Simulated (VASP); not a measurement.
Wanted: the native input for a VASP 6.6.1 run.

```yaml
Task: single point
Functional: r2SCAN
Potentials_or_basis: VASP PAW PBE potentials, release 64 (Zn, Hg)
Cutoff: 520 eV
k_mesh: 5 × 5 × 3, shifted
Occupations: fermi-dirac, width 0.1 eV
Spin: no spin polarisation
Dipole_correction: no
Further_INCAR_settings: ALGO = Normal; EDIFF = 1e-07; NBANDS = 32
```

Crystal: ZnHg.

```xyz
4
Lattice="2.0075 3.4576 0.0510 -2.0896 3.5050 0.0377 0.0214 0.0821 6.0381" Properties=species:S:1:pos:R:3 pbc="T T T"
Zn   -0.0148    2.3995    6.0584
Zn   -0.0649    4.6737    3.1021
Hg   -0.0311    2.4056    2.3636
Hg   -0.0305    4.7132    5.4003
```

The cell was built by a generator and needn't be a form met in nature.

One way to write it, as run:

POSCAR

```
ZnHg
1.0
    2.0075271800      3.4576257100      0.0510480000
   -2.0896321600      3.5050291400      0.0376859200
    0.0214045800      0.0820689100      6.0381375900
Zn Hg
2 2
Direct
    0.3306830000      0.3349980000      0.9984630000
    0.6601310000      0.6704250000      0.5039810000
    0.3381520000      0.3436890000      0.3864410000
    0.6678010000      0.6652040000      0.8845700000
```

INCAR.step1

```
SYSTEM = ZnHg
PREC     = Accurate       ! precision mode
ENCUT    = 520            ! plane-wave cutoff, eV
ISMEAR   = -1             ! smearing method
SIGMA    = 0.1            ! smearing width, eV
LREAL    = .False.        ! projectors in reciprocal space
LASPH    = .True.         ! aspherical terms in the spheres
NELM     = 100            ! most SCF steps
NBANDS   = 32             ! bands
GGA      = PE             ! functional
ALGO     = Normal         ! electronic algorithm
EDIFF    = 1E-4           ! SCF threshold, eV
LWAVE    = .True.         ! write WAVECAR
LCHARG   = .False.        ! write CHGCAR
```

INCAR.step2

```
SYSTEM = ZnHg
PREC     = Accurate       ! precision mode
ENCUT    = 520            ! plane-wave cutoff, eV
EDIFF    = 1E-7           ! SCF threshold, eV
ISMEAR   = -1             ! smearing method
SIGMA    = 0.1            ! smearing width, eV
LREAL    = .False.        ! projectors in reciprocal space
LASPH    = .True.         ! aspherical terms in the spheres
NELM     = 100            ! most SCF steps
ALGO     = Normal         ! electronic algorithm
ISIF     = 2              ! what is computed and relaxed
LWAVE    = .False.        ! write WAVECAR
LCHARG   = .True.         ! write CHGCAR
METAGGA  = R2SCAN         ! meta-GGA
LMIXTAU  = .True.       
LELF     = .True.         ! ELF
LVHAR    = .True.       
NBANDS   = 32             ! bands
ISTART   = 1
```

KPOINTS

```
Automatic mesh
0
Gamma
  5 5 3
  0 0.5 0.5
```

Potentials or basis: VASP PAW PBE potentials, release 64 (Zn, Hg).

Launch:

```sh
$ cat potpaw_PBE.64/Zn/POTCAR potpaw_PBE.64/Hg/POTCAR > POTCAR
$ cp INCAR.step1 INCAR
$ mpirun -np 1 vasp_std > vasp.out
$ cp INCAR.step2 INCAR
$ mpirun -np 1 vasp_std > vasp.out
```

Results of the run:

```yaml
Pressure: 18.7 GPa
Largest_force: 1.926 eV/Å
Band_gap_on_the_k_mesh: none (metal or under the smearing width)
```

Caveat: so large a pressure means that the cell lies far from this level's equilibrium, or that cutoff or potentials fall short; the potentials were made for another functional, which shifts forces and pressure.

Wall time 4.1 min on 1 thread of Intel(R) Xeon(R) Platinum 8559C (Emerald Rapids) (shared host), peak memory 0.27 GiB.
